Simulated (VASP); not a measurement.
The input files of a VASP run:

**KPOINTS**
```
Automatic mesh
0
Gamma
9 9 9
0 0 0
```

**POSCAR**
```
PdIn
1
    3.2500000000     0.0000000000     0.0000000000
    0.0000000000     3.2500000000     0.0000000000
    0.0000000000     0.0000000000     3.2500000000
In Pd
1 1
Direct
  0.5369230769   0.5153846154   0.5000000000
  0.0000000000   0.0000000000   0.0000000000
```

### INCAR
```
SYSTEM = PdIn
PREC = Accurate
ENCUT = 400
EDIFF = 1E-6
NELM = 100
ALGO = Normal
LREAL = .FALSE.
LASPH = .TRUE.
ISMEAR = 1
SIGMA = 0.1
GGA = PE
LMAXMIX = 4
LWAVE = .FALSE.
LCHARG = .FALSE.
ISIF = 2
IBRION = 2
NSW = 2
EDIFFG = -0.01
```

POTCAR, in this order: In_d Pd (PBE.64 set). Program: vasp_std.

Problem. Does this input run properly? What does VASP do?

Solution. There is a fault: NSW is too small for the relaxation to finish. The run did not converge; its last values are not results. Against the sound run, the energy per atom (σ→0) rises by 0.006 eV/atom; the pressure goes up by 0.27 GPa; the largest force rises by 0.325 eV/Å.

**standard output**
```
 POSCAR found type information on POSCAR InPd
 POSCAR found :  2 types and       2 ions
 Reading from existing POTCAR
 Reading from existing POTCAR
 LDA part: xc-table for (Slater+PW92), standard interpolation
 POSCAR, INCAR and KPOINTS ok, starting setup
 WAVECAR not read
 entering main loop
       N       E                     dE             d eps       ncg     rms          rms(c)
DAV:   1     0.145978889453E+03    0.14598E+03   -0.97946E+03  6276   0.169E+03
DAV:   2    -0.220830392988E+01   -0.14819E+03   -0.14481E+03  6437   0.374E+02
DAV:   3    -0.876316077937E+01   -0.65549E+01   -0.64771E+01  7746   0.866E+01
DAV:   4    -0.887612534031E+01   -0.11296E+00   -0.11295E+00  7439   0.107E+01
DAV:   5    -0.888153556743E+01   -0.54102E-02   -0.54102E-02  9236   0.209E+00    0.691E+00
DAV:   6    -0.870560210140E+01    0.17593E+00   -0.41199E-01  7270   0.999E+00    0.329E+00
DAV:   7    -0.866778131565E+01    0.37821E-01   -0.75938E-02  8186   0.550E+00    0.139E+00
DAV:   8    -0.866138111430E+01    0.64002E-02   -0.18763E-02  6976   0.140E+00    0.403E-01
DAV:   9    -0.866063770167E+01    0.74341E-03   -0.19056E-03  7942   0.774E-01    0.624E-02
DAV:  10    -0.866064071673E+01   -0.30151E-05   -0.52203E-05  8385   0.120E-01    0.263E-02
DAV:  11    -0.866064124756E+01   -0.53083E-06   -0.58808E-06  7074   0.241E-02
   1 F= -.86606412E+01 E0= -.86612686E+01  d E =-.866064E+01
 curvature:   0.00 expect dE= 0.000E+00 dE for cont linesearch  0.000E+00
 trial: gam= 0.00000 g(F)=  0.382E-01 g(S)=  0.000E+00 ort = 0.000E+00 (trialstep = 0.100E+01)
 search vector abs. value=  0.382E-01
 bond charge predicted
       N       E                     dE             d eps       ncg     rms          rms(c)
DAV:   1    -0.866834250857E+01   -0.77018E-02   -0.10446E+01  6150   0.237E+01    0.715E-01
DAV:   2    -0.869018855291E+01   -0.21846E-01   -0.23718E-01  9596   0.540E+00    0.315E-01
DAV:   3    -0.868991175580E+01    0.27680E-03   -0.14911E-03  9166   0.488E-01    0.243E-01
DAV:   4    -0.868975267590E+01    0.15908E-03   -0.30266E-04  8131   0.242E-01    0.124E-01
DAV:   5    -0.868972402390E+01    0.28652E-04   -0.11069E-04  8702   0.150E-01    0.383E-02
DAV:   6    -0.868972393339E+01    0.90507E-07   -0.49795E-06  7376   0.272E-02
   2 F= -.86897239E+01 E0= -.86903734E+01  d E =-.290827E-01
 trial-energy change:   -0.029083  1 .order   -0.029139   -0.038235   -0.020044
 step:   2.1019(harm=  2.1019)  dis= 0.05844  next Energy=    -8.700823 (dE=-0.402E-01)
```

File OUTCAR:
```
------------------------ aborting loop because EDIFF is reached ----------------------------------------
  FORCE on cell =-STRESS in cart. coord.  units (eV):
  Direction    XX          YY          ZZ          XY          YZ          ZX
  --------------------------------------------------------------------------------------
  Total        1.4003540      1.4330741      1.4385372      0.0363088      0.0000000      0.0000000
  in kB       65.3579356     66.8850626     67.1400400      1.6946217      0.0000000      0.0000000
  external PRESSURE =      66.4610127 kB  Pullay stress =       0.0000000 kB
  volume of cell :       34.33
      direct lattice vectors                 reciprocal lattice vectors
     3.250000000  0.000000000  0.000000000     0.307692308  0.000000000  0.000000000
     0.000000000  3.250000000  0.000000000     0.000000000  0.307692308  0.000000000
     0.000000000  0.000000000  3.250000000     0.000000000  0.000000000  0.307692308
 POSITION                                       TOTAL-FORCE (eV/Angst)
 -----------------------------------------------------------------------------------
      1.71719      1.66279      1.62500        -0.306150     -0.123590      0.000000
      0.02781      0.01221      0.00000         0.306150      0.123590      0.000000
 -----------------------------------------------------------------------------------
    total drift:                                0.003517      0.001364      0.000005
  FREE ENERGIE OF THE ION-ELECTRON SYSTEM (eV)
  ---------------------------------------------------
  free  energy   TOTEN  =        -8.6897239334 eV

  energy  without entropy=       -8.6916722151  energy(sigma->0) =       -8.69037336
```
(Selected blocks of OUTCAR.)

To mend it, set NSW = 40.

The mended run (PBE GGA, plane waves, VASP's PBE PAW potentials (set 64)) converges, and its OSZICAR ends with
```
   5 F= -.87011256E+01 E0= -.87017820E+01  d E =-.118628E-04
```

The compound is PdIn in the CsCl type structure. In the starting cell atoms are displaced from their ideal sites. The electron count is odd and the run is not spin-polarised, which forces a metal.
